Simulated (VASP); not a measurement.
Calculation: PBE GGA, VASP's PBE PAW potentials (set 64) (plane waves; VASP).

A VASP calculation is set up with these files.

**POSCAR**
```
Zn36O35
1.0
  9.8517776685   0.0000000000   0.0000000000
 -4.9258888341   8.5318886664   0.0000000000
  0.0000000000   0.0000000000  10.5949139258
Zn O
36 35
direct
  0.2222220000   0.1111110000   0.2502950000
  0.1111110000   0.2222220000   0.0002950000
  0.2222220000   0.1111110000   0.7502950000
  0.1111110000   0.2222220000   0.5002950000
  0.2222220000   0.4444440000   0.2502950000
  0.1111110000   0.5555560000   0.0002950000
  0.2222220000   0.4444440000   0.7502950000
  0.1111110000   0.5555560000   0.5002950000
  0.2222220000   0.7777780000   0.2502950000
  0.1111110000   0.8888890000   0.0002950000
  0.2222220000   0.7777780000   0.7502950000
  0.1111110000   0.8888890000   0.5002950000
  0.5555560000   0.1111110000   0.2502950000
  0.4444440000   0.2222220000   0.0002950000
  0.5555560000   0.1111110000   0.7502950000
  0.4485320000   0.2257210000   0.5032250000
  0.5590220000   0.4474570000   0.2536360000
  0.4444440000   0.5555560000   0.0002950000
  0.5555560000   0.4444440000   0.7502950000
  0.4462580000   0.5612690000   0.4972960000
  0.5555560000   0.7777780000   0.2502950000
  0.4444440000   0.8888890000   0.0002950000
  0.5555560000   0.7777780000   0.7502950000
  0.4444440000   0.8888890000   0.5002950000
  0.8888890000   0.1111110000   0.2502950000
  0.7777780000   0.2222220000   0.0002950000
  0.8888890000   0.1111110000   0.7502950000
  0.7777780000   0.2222220000   0.5002950000
  0.8888890000   0.4444440000   0.2502950000
  0.7777780000   0.5555560000   0.0002950000
  0.8888890000   0.4444440000   0.7502950000
  0.7808540000   0.5553920000   0.5009970000
  0.8888890000   0.7777780000   0.2502950000
  0.7777780000   0.8888890000   0.0002950000
  0.8888890000   0.7777780000   0.7502950000
  0.7777780000   0.8888890000   0.5002950000
  0.2222220000   0.1111110000   0.4398600000
  0.1111110000   0.2222220000   0.1898600000
  0.2222220000   0.1111110000   0.9398600000
  0.1111110000   0.2222220000   0.6898600000
  0.2222220000   0.4444440000   0.4398600000
  0.1111110000   0.5555560000   0.1898600000
  0.2222220000   0.4444440000   0.9398600000
  0.1111110000   0.5555560000   0.6898600000
  0.2222220000   0.7777780000   0.4398600000
  0.1111110000   0.8888890000   0.1898600000
  0.2222220000   0.7777780000   0.9398600000
  0.1111110000   0.8888890000   0.6898600000
  0.5555560000   0.1111110000   0.4398600000
  0.4444440000   0.2222220000   0.1898600000
  0.5555560000   0.1111110000   0.9398600000
  0.4444440000   0.2222220000   0.6898600000
  0.4444440000   0.5555560000   0.1898600000
  0.5555560000   0.4444440000   0.9398600000
  0.4444440000   0.5555560000   0.6898600000
  0.5555560000   0.7777780000   0.4398600000
  0.4444440000   0.8888890000   0.1898600000
  0.5555560000   0.7777780000   0.9398600000
  0.4444440000   0.8888890000   0.6898600000
  0.8888890000   0.1111110000   0.4398600000
  0.7777780000   0.2222220000   0.1898600000
  0.8888890000   0.1111110000   0.9398600000
  0.7777780000   0.2222220000   0.6898600000
  0.8888890000   0.4444440000   0.4398600000
  0.7777780000   0.5555560000   0.1898600000
  0.8888890000   0.4444440000   0.9398600000
  0.7777780000   0.5555560000   0.6898600000
  0.8888890000   0.7777780000   0.4398600000
  0.7777780000   0.8888890000   0.1898600000
  0.8888890000   0.7777780000   0.9398600000
  0.7777780000   0.8888890000   0.6898600000
```

INCAR:
```
ALGO  =  Fast
EDIFF  =  1E-5
EDIFFG  =  -0.03
ENCUT  =  400
GGA  =  PE
IBRION  =  2
ISIF  =  2
ISMEAR  =  0
ISYM  =  0
LASPH  =  .True.
LCHARG  =  .False.
LMAXMIX  =  4
LREAL  =  Auto
LWAVE  =  .True.
NELM  =  100
NELMIN  =  4
NSW  =  60
PREC  =  Normal
SIGMA  =  0.05
SYSTEM  =  Zn36O35
```

File KPOINTS:
```
Automatic mesh
0
Gamma
1 1 1
0 0 0
```

POTCAR, in this order: Zn O (PBE.64 set). Program: vasp_gam.

The run wrote:

### OSZICAR
```
...
DAV:   2     0.233756888986E+04   -0.82442E+04   -0.78574E+04   774   0.667E+02
DAV:   3    -0.353794448664E+02   -0.23729E+04   -0.22071E+04   801   0.280E+02
DAV:   4    -0.358471250035E+03   -0.32309E+03   -0.31640E+03   855   0.112E+02
DAV:   5    -0.369933441003E+03   -0.11462E+02   -0.11379E+02   837   0.208E+01    0.596E+01
RMM:   6    -0.311711590219E+03    0.58222E+02   -0.20771E+02   774   0.215E+01    0.438E+01
RMM:   7    -0.312645437280E+03   -0.93385E+00   -0.30020E+01   774   0.120E+01    0.177E+01
RMM:   8    -0.312192841481E+03    0.45260E+00   -0.48104E+00   775   0.434E+00    0.117E+01
RMM:   9    -0.312182492191E+03    0.10349E-01   -0.17166E+00   774   0.336E+00    0.154E+00
RMM:  10    -0.312159926628E+03    0.22566E-01   -0.62442E-01   784   0.105E+00    0.722E-01
RMM:  11    -0.312168269480E+03   -0.83429E-02   -0.10346E-01   783   0.575E-01    0.278E-01
RMM:  12    -0.312174318070E+03   -0.60486E-02   -0.26179E-02   806   0.217E-01    0.199E-01
RMM:  13    -0.312173902712E+03    0.41536E-03   -0.69373E-03   787   0.114E-01    0.888E-02
RMM:  14    -0.312174049005E+03   -0.14629E-03   -0.23205E-03   795   0.635E-02    0.730E-02
RMM:  15    -0.312174059293E+03   -0.10289E-04   -0.46618E-04   748   0.327E-02    0.481E-02
RMM:  16    -0.312174049236E+03    0.10057E-04   -0.17380E-04   713   0.217E-02    0.107E-02
RMM:  17    -0.312174050472E+03   -0.12363E-05   -0.23988E-05   524   0.838E-03
   1 F= -.31217405E+03 E0= -.31217405E+03  d E =-.312174E+03
       N       E                     dE             d eps       ncg     rms          rms(c)
DAV:   1    -0.312169921591E+03    0.41276E-02   -0.37717E+01   855   0.115E+01    0.125E+00
RMM:   2    -0.312262516343E+03   -0.92595E-01   -0.10232E+00   774   0.200E+00    0.955E-01
RMM:   3    -0.312267111483E+03   -0.45951E-02   -0.11797E-01   774   0.712E-01    0.492E-01
RMM:   4    -0.312265943530E+03    0.11680E-02   -0.13650E-02   806   0.256E-01    0.363E-01
RMM:   5    -0.312265192247E+03    0.75128E-03   -0.44081E-03   774   0.135E-01    0.122E-01
RMM:   6    -0.312265268612E+03   -0.76365E-04   -0.11130E-03   776   0.626E-02    0.784E-02
RMM:   7    -0.312265221318E+03    0.47294E-04   -0.29783E-04   780   0.317E-02    0.287E-02
RMM:   8    -0.312265230317E+03   -0.89992E-05   -0.88496E-05   652   0.146E-02
   2 F= -.31226523E+03 E0= -.31226523E+03  d E =-.911798E-01
       N       E                     dE             d eps       ncg     rms          rms(c)
DAV:   1    -0.312262795444E+03    0.24259E-02   -0.29086E+00   846   0.318E+00    0.350E-01
RMM:   2    -0.312269850172E+03   -0.70547E-02   -0.77654E-02   774   0.555E-01    0.277E-01
RMM:   3    -0.312270175518E+03   -0.32535E-03   -0.88292E-03   774   0.196E-01    0.143E-01
RMM:   4    -0.312270080116E+03    0.95401E-04   -0.99456E-04   797   0.685E-02    0.104E-01
RMM:   5    -0.312270027520E+03    0.52596E-04   -0.34761E-04   762   0.372E-02    0.335E-02
RMM:   6    -0.312270031833E+03   -0.43137E-05   -0.66818E-05   647   0.167E-02
   3 F= -.31227003E+03 E0= -.31227003E+03  d E =-.959814E-01
       N       E                     dE             d eps       ncg     rms          rms(c)
DAV:   1    -0.312269540578E+03    0.48694E-03   -0.37128E+00   828   0.368E+00    0.389E-01
RMM:   2    -0.312278375040E+03   -0.88345E-02   -0.95930E-02   774   0.636E-01    0.304E-01
RMM:   3    -0.312278886079E+03   -0.51104E-03   -0.11614E-02   774   0.232E-01    0.156E-01
RMM:   4    -0.312278785214E+03    0.10086E-03   -0.12005E-03   783   0.812E-02    0.120E-01
RMM:   5    -0.312278714121E+03    0.71093E-04   -0.40412E-04   774   0.452E-02    0.489E-02
RMM:   6    -0.312278722618E+03   -0.84971E-05   -0.10610E-04   709   0.195E-02    0.290E-02
RMM:   7    -0.312278716164E+03    0.64540E-05   -0.27592E-05   518   0.106E-02
   4 F= -.31227872E+03 E0= -.31227872E+03  d E =-.868433E-02
       N       E                     dE             d eps       ncg     rms          rms(c)
DAV:   1    -0.312277552513E+03    0.11701E-02   -0.94707E-01   828   0.186E+00    0.191E-01
RMM:   2    -0.312279813810E+03   -0.22613E-02   -0.24472E-02   774   0.321E-01    0.153E-01
RMM:   3    -0.312279940875E+03   -0.12706E-03   -0.29565E-03   774   0.117E-01    0.813E-02
RMM:   4    -0.312279911679E+03    0.29196E-04   -0.30640E-04   775   0.410E-02    0.621E-02
RMM:   5    -0.312279892010E+03    0.19668E-04   -0.11142E-04   723   0.235E-02    0.261E-02
RMM:   6    -0.312279894426E+03   -0.24160E-05   -0.28505E-05   529   0.102E-02
   5 F= -.31227989E+03 E0= -.31227989E+03  d E =-.986259E-02
       N       E                     dE             d eps       ncg     rms          rms(c)
DAV:   1    -0.312280836396E+03   -0.94439E-03   -0.11640E+00   810   0.204E+00    0.156E-01
RMM:   2    -0.312282458746E+03   -0.16224E-02   -0.17822E-02   774   0.274E-01    0.104E-01
RMM:   3    -0.312282545708E+03   -0.86961E-04   -0.21506E-03   774   0.993E-02    0.573E-02
RMM:   4    -0.312282531275E+03    0.14433E-04   -0.23817E-04   768   0.366E-02    0.427E-02
RMM:   5    -0.312282519204E+03    0.12071E-04   -0.74849E-05   687   0.194E-02    0.138E-02
RMM:   6    -0.312282520935E+03   -0.17313E-05   -0.21883E-05   491   0.873E-03
   6 F= -.31228252E+03 E0= -.31228252E+03  d E =-.262651E-02
       N       E                     dE             d eps       ncg     rms          rms(c)
DAV:   1    -0.312281012496E+03    0.15067E-02   -0.18101E+00   819   0.255E+00    0.194E-01
RMM:   2    -0.312283533217E+03   -0.25207E-02   -0.27675E-02   774   0.341E-01    0.131E-01
RMM:   3    -0.312283660394E+03   -0.12718E-03   -0.32786E-03   774   0.124E-01    0.716E-02
RMM:   4    -0.312283637192E+03    0.23202E-04   -0.37214E-04   774   0.458E-02    0.528E-02
RMM:   5    -0.312283619152E+03    0.18040E-04   -0.11640E-04   721   0.242E-02    0.172E-02
RMM:   6    -0.312283621876E+03   -0.27236E-05   -0.34823E-05   544   0.108E-02
   7 F= -.31228362E+03 E0= -.31228362E+03  d E =-.372745E-02
       N       E                     dE             d eps       ncg     rms          rms(c)
DAV:   1    -0.312283378477E+03    0.24068E-03   -0.14466E+00   828   0.227E+00    0.158E-01
RMM:   2    -0.312285133109E+03   -0.17546E-02   -0.19166E-02   774   0.290E-01    0.106E-01
RMM:   3    -0.312285230500E+03   -0.97391E-04   -0.23451E-03   774   0.106E-01    0.577E-02
RMM:   4    -0.312285220421E+03    0.10079E-04   -0.27307E-04   770   0.394E-02    0.438E-02
RMM:   5    -0.312285209280E+03    0.11141E-04   -0.77453E-05   687   0.200E-02    0.151E-02
RMM:   6    -0.312285211089E+03   -0.18094E-05   -0.22138E-05   493   0.846E-03
   8 F= -.31228521E+03 E0= -.31228521E+03  d E =-.158921E-02
       N       E                     dE             d eps       ncg     rms          rms(c)
DAV:   1    -0.312284652148E+03    0.55713E-03   -0.66225E-01   828   0.154E+00    0.109E-01
RMM:   2    -0.312285460268E+03   -0.80812E-03   -0.88256E-03   774   0.196E-01    0.731E-02
RMM:   3    -0.312285504960E+03   -0.44691E-04   -0.10791E-03   774   0.717E-02    0.395E-02
RMM:   4    -0.312285500655E+03    0.43044E-05   -0.12716E-04   731   0.269E-02    0.299E-02
RMM:   5    -0.312285495649E+03    0.50065E-05   -0.35881E-05   559   0.138E-02
   9 F= -.31228550E+03 E0= -.31228550E+03  d E =-.187377E-02
       N       E                     dE             d eps       ncg     rms          rms(c)
DAV:   1    -0.312285224437E+03    0.27622E-03   -0.81854E-01   828   0.171E+00    0.122E-01
RMM:   2    -0.312286252583E+03   -0.10281E-02   -0.11235E-02   774   0.222E-01    0.782E-02
RMM:   3    -0.312286309194E+03   -0.56611E-04   -0.13776E-03   774   0.810E-02    0.433E-02
RMM:   4    -0.312286303581E+03    0.56136E-05   -0.16686E-04   746   0.309E-02    0.322E-02
RMM:   5    -0.312286296349E+03    0.72316E-05   -0.45579E-05   618   0.155E-02
  10 F= -.31228630E+03 E0= -.31228630E+03  d E =-.800701E-03
```

**OUTCAR**
```
------------------------ aborting loop because EDIFF is reached ----------------------------------------
  FORCE on cell =-STRESS in cart. coord.  units (eV):
  Direction    XX          YY          ZZ          XY          YZ          ZX
  --------------------------------------------------------------------------------------
  Total      -19.2252356    -19.4825209    -23.6745693     -0.2171710      0.0193837      0.0056505
  in kB      -34.5879671    -35.0508472    -42.5927277     -0.3907107      0.0348731      0.0101658
  external PRESSURE =     -37.4105140 kB  Pullay stress =       0.0000000 kB
  volume of cell :      890.55
      direct lattice vectors                 reciprocal lattice vectors
     9.851777669  0.000000000  0.000000000     0.101504524  0.058603671  0.000000000
    -4.925888834  8.531888666  0.000000000     0.000000000  0.117207343  0.000000000
     0.000000000  0.000000000 10.594913926     0.000000000  0.000000000  0.094384910
  FREE ENERGIE OF THE ION-ELECTRON SYSTEM (eV)
  ---------------------------------------------------
  free  energy   TOTEN  =      -312.2862963494 eV

  energy  without entropy=     -312.2862963494  energy(sigma->0) =     -312.28629635

 reached required accuracy - stopping structural energy minimisation
```
(Selected blocks of OUTCAR.)

### CONTCAR
```
Zn36O35
   1.00000000000000
     9.8517776685000005    0.0000000000000000    0.0000000000000000
    -4.9258888341000002    8.5318886664000004    0.0000000000000000
     0.0000000000000000    0.0000000000000000   10.5949139258000002
  Zn              O
    36    35
Direct
     0.2214670774542277    0.1111600034156692    0.2500102178837218
     0.1112222639605741    0.2222813264349849    0.0000971740328632
     0.2224838785377136    0.1112819806863399    0.7508391943457960
     0.1108888684004830    0.2222737682114522    0.5015895362299595
     0.2211667244353121    0.4436871020210592    0.2495683292491815
     0.1112924085425076    0.5557041859237576    0.0001510730785073
     0.2224069116264005    0.4445172760158110    0.7507459256055281
     0.1111037457876260    0.5553338938707467    0.5001693537130537
     0.2222722004468845    0.7778063665440393    0.2507034023562764
     0.1112572818911010    0.8889762202014651    0.0004632593462348
     0.2222213678099270    0.7778473084424494    0.7505068334497482
     0.1113657347336223    0.8896434402613209    0.5001563367188824
     0.5565209710721561    0.1109072480582497    0.2498511154239191
     0.4446120417242062    0.2225264409707999    0.0016990910480788
     0.5556528913359439    0.1112743134920429    0.7508552136615012
     0.4450508568859174    0.2229266666592139    0.4997843082272603
     0.5557371382037650    0.4446499651706435    0.2513314284159298
     0.4445673423800206    0.5555045793770875    0.0017760220294058
     0.5556688844374990    0.4447073207894001    0.7514697021265170
     0.4445119117067958    0.5561477150825389    0.4995066339584514
     0.5565596479727247    0.7793959328760441    0.2496877229489508
     0.4443028387478422    0.8888546094798000    0.0002077065854892
     0.5555852622837657    0.7779068179765040    0.7507183336114827
     0.4450271174262649    0.8897013123741462    0.5001443161216763
     0.8890583622051126    0.1111459434988537    0.2501328634013667
     0.7778113125103363    0.2222491157389833    0.0001436648776785
     0.8890495283531218    0.1111776271009222    0.7509200578714121
     0.7785610891823681    0.2218947413901113    0.5014500973672723
     0.8894587426694873    0.4436495710959069    0.2497110542820931
     0.7777238972205814    0.5555392570268952    0.0016988789497531
     0.8889160857247480    0.4443248215733164    0.7508435669357940
     0.7785173760022771    0.5558960103974764    0.4997686197199709
     0.8895107542000396    0.7791984421901634    0.2498068515638052
     0.7778250796311291    0.8888954207533293    0.9999246473773158
     0.8890391465874736    0.7778876289337048    0.7507318986984420
     0.7781934874625687    0.8895862958049692    0.5013936241946774
     0.2252467281327891    0.1141432231742628    0.4395947359824307
     0.1112791866287103    0.2222705129170249    0.1895112816025764
     0.2233109079511509    0.1116583653986150    0.9399286153364826
     0.1115650948174056    0.2224569681356352    0.6901513185347568
     0.2248853935081443    0.4447116072687503    0.4392705679627228
     0.1112671550254450    0.5556575148070672    0.1899194621575164
     0.2233359843355505    0.4450001995378252    0.9398780129661224
     0.1110213647997029    0.5552751695412780    0.6891422011645713
     0.2223720101861130    0.7779580402285985    0.4401602504759761
     0.1114263158818867    0.8893177855104475    0.1901658671871747
     0.2222088526965866    0.7778464218143003    0.9397271861933510
     0.1111332279972374    0.8892906119573653    0.6891261843228853
     0.5559849140914906    0.1141510724079210    0.4395163845275135
     0.4459050623683451    0.2248721951394249    0.1929494907253463
     0.5550736584701005    0.1115913880010943    0.9399722061376361
     0.4454939969500613    0.2241601095073853    0.6867699467893048
     0.4458535718244683    0.5546109608579334    0.1930595394224568
     0.5556410598076102    0.4445634243856402    0.9401282196090198
     0.4453521033627039    0.5549255048280356    0.6865203906306545
     0.5557089165964355    0.7758361272092422    0.4393543583119265
     0.4444912506626262    0.8891387525712009    0.1899516036755397
     0.5549938084528742    0.7768337419239770    0.9399191507616007
     0.4447797845915188    0.8892494348327362    0.6891309516850780
     0.8893766245898682    0.1112159573147272    0.4395442896340904
     0.7779215505326766    0.2222268535333735    0.1895815964178410
     0.8890106411815696    0.1111930663939129    0.9399472096246477
     0.7777045405538742    0.2223153386494036    0.6901177490444573
     0.8866555280451086    0.4444281225687289    0.4394104984895914
     0.7755439686164184    0.5544644094273271    0.1930322330928328
     0.8885397225232176    0.4449539348620992    0.9399742908556761
     0.7762391928700052    0.5547515376370106    0.6867135544346883
     0.8867177787426451    0.7755138523754495    0.4395133639967367
     0.7779334920354138    0.8890049411616385    0.1894557188792841
     0.8885977514072628    0.7768939758812872    0.9399323146548330
     0.7777066302104575    0.8886752083990804    0.6900651993048258
```

At this cut-off the stress carries a Pulay error, which pulls relaxed volumes low. The supercell is sampled at Γ alone, which is coarse: total energies, pressure and levels can be off, energies of defects by several tenths of an eV.

The cell is a supercell of wurtzite ZnO with one neutral oxygen vacancy, relaxed at fixed cell. The run is not spin-polarised, so no state with unpaired spins was tried.
